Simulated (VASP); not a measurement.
A 71-atom supercell of GaN (wurtzite) holds Ge on the Ga site with a neighbouring N vacancy in charge state +0. It is relaxed twice, with the total moment held at 0 and at 2 μB. The numbers are results of PBE GGA, VASP's PBE PAW potentials (set 64) (plane waves; VASP), not measurements. Settings: PREC = Normal, LREAL = Auto, ISYM = 0, EDIFF = 1E-5, 400 eV cut-off, 1×1×1 Γ-centred mesh, Gaussian smearing of 0.050 eV, potentials Ga N Ge.

The supercell is sampled at Γ alone, which is coarse: total energies, pressure and levels can be off, energies of defects by several tenths of an eV.

**Question.** Which spin state lies lower, and by how much?

**Answer.** The state with 0 μB lies lower, by 0.20 eV.

The cell is a supercell with a defect, built from GaN (wurtzite).
